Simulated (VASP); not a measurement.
These are LDA (Ceperley-Alder, Perdew-Zunger), VASP's LDA PAW potentials (set 64) (plane waves; VASP) values and carry that method's errors.

The input files of a VASP run:

**KPOINTS**
```
Automatic mesh
0
Gamma
8 8 11
0 0 0
```

POSCAR:
```
OsO2
1
    4.4353103488    -0.0000000000     0.0000000000
    0.0000000000     4.4353103488     0.0000000000
    0.0000000000     0.0000000000     3.1791919855
Os O
2 4
Direct
  0.0000000000   0.0000000000   0.0000000000
  0.5000000000   0.5000000000   0.5000000000
  0.3090441076   0.3090441076   0.0000000000
  0.6909558924   0.6909558924   0.0000000000
  0.1909558924   0.8090441076   0.5000000000
  0.8090441076   0.1909558924   0.5000000000
```

INCAR:
```
! general
SYSTEM  = OsO2
PREC    = Accurate
ENCUT   = 520
LREAL   = .FALSE.
LASPH   = .TRUE.

! electronic loop
EDIFF   = 1E-7
NELM    = 100
ALGO    = Normal
LMAXMIX = 6

! smearing
ISMEAR  = -5

! ions
ISIF    = 2

! output
LWAVE   = .FALSE.
LCHARG  = .TRUE.
LORBIT  = 11
NEDOS   = 601

! other
LEFG    = .TRUE.
```

POTCAR, in this order: Os O (LDA.64 set). Program: vasp_std.

The resulting files:

OSZICAR:
```
       N       E                     dE             d eps       ncg     rms          rms(c)
DAV:   1     0.317073417507E+03    0.31707E+03   -0.22143E+04  4432   0.163E+03
DAV:   2    -0.329756012319E+02   -0.35005E+03   -0.34446E+03  4984   0.482E+02
DAV:   3    -0.608835407199E+02   -0.27908E+02   -0.27497E+02  5856   0.119E+02
DAV:   4    -0.615003446137E+02   -0.61680E+00   -0.61515E+00  5144   0.195E+01
DAV:   5    -0.615155935956E+02   -0.15249E-01   -0.15240E-01  5800   0.266E+00    0.798E+01
DAV:   6    -0.548385739204E+02    0.66770E+01   -0.51629E+01  6344   0.485E+01    0.258E+01
DAV:   7    -0.542745481633E+02    0.56403E+00   -0.79751E+00  6232   0.246E+01    0.242E+01
DAV:   8    -0.539898328039E+02    0.28472E+00   -0.10322E+00  6728   0.781E+00    0.239E+00
DAV:   9    -0.539861705277E+02    0.36623E-02   -0.40429E-02  5048   0.175E+00    0.105E+00
DAV:  10    -0.539858136211E+02    0.35691E-03   -0.53235E-03  6784   0.524E-01    0.161E-01
DAV:  11    -0.539855775421E+02    0.23608E-03   -0.97710E-04  6680   0.279E-01    0.218E-01
DAV:  12    -0.539855788234E+02   -0.12814E-05   -0.25632E-05  5472   0.384E-02    0.123E-01
DAV:  13    -0.539855804482E+02   -0.16248E-05   -0.10954E-05  5840   0.218E-02    0.308E-02
DAV:  14    -0.539855808332E+02   -0.38497E-06   -0.54786E-07  5160   0.702E-03    0.119E-02
DAV:  15    -0.539855818374E+02   -0.10042E-05   -0.99772E-08  3384   0.274E-03    0.514E-03
DAV:  16    -0.539855819929E+02   -0.15547E-06   -0.53270E-08  3248   0.186E-03    0.182E-03
DAV:  17    -0.539855818467E+02    0.14621E-06   -0.92276E-09  3048   0.979E-04    0.636E-04
DAV:  18    -0.539855818842E+02   -0.37478E-07   -0.21814E-09  2992   0.569E-04
   1 F= -.53985582E+02 E0= -.53985582E+02  d E =0.000000E+00
```

File OUTCAR:
```
------------------------ aborting loop because EDIFF is reached ----------------------------------------
  FORCE on cell =-STRESS in cart. coord.  units (eV):
  Direction    XX          YY          ZZ          XY          YZ          ZX
  --------------------------------------------------------------------------------------
  Total        0.0535950      0.0535950     -0.1271125     -0.0000000      0.0000000      0.0000000
  in kB        1.3729991      1.3729991     -3.2563731     -0.0000000      0.0000000      0.0000000
  external PRESSURE =      -0.1701250 kB  Pullay stress =       0.0000000 kB
  volume of cell :       62.54
      direct lattice vectors                 reciprocal lattice vectors
     4.435310349  0.000000000  0.000000000     0.225463366  0.000000000  0.000000000
     0.000000000  4.435310349  0.000000000     0.000000000  0.225463366  0.000000000
     0.000000000  0.000000000  3.179191986     0.000000000  0.000000000  0.314545332
  FREE ENERGIE OF THE ION-ELECTRON SYSTEM (eV)
  ---------------------------------------------------
  free  energy   TOTEN  =       -53.9855818842 eV

  energy  without entropy=      -53.9855818842  energy(sigma->0) =      -53.98558188

 total charge

# of ion       s       p       d       tot
------------------------------------------
    1        0.600   0.836   6.224   7.659
    2        0.600   0.836   6.224   7.659
    3        1.546   3.464   0.000   5.010
    4        1.546   3.464   0.000   5.010
    5        1.546   3.464   0.000   5.010
    6        1.546   3.464   0.000   5.010
--------------------------------------------------
tot          7.382  15.529  12.447  35.358

 Electric field gradients after diagonalization (V/A^2)
 (convention: |V_zz| > |V_xx| > |V_yy|)
----------------------------------------------------------------------
 ion       V_xx      V_yy      V_zz     asymmetry (V_yy - V_xx)/ V_zz
----------------------------------------------------------------------
   1     249.145    41.126  -290.271       0.717
   2     249.145    41.126  -290.271       0.717
   3      15.237     8.141   -23.378       0.304
   4      15.237     8.141   -23.378       0.304
   5      15.237     8.141   -23.378       0.304
   6      15.237     8.141   -23.378       0.304
```
(Selected blocks of OUTCAR.)

For a metal the tetrahedron method with Blöchl corrections gives inexact stress and forces.

The structure comes from a computed database's OsO2 entry (P4_2/mnm); how it stands against other phases isn't given here. It was relaxed first.
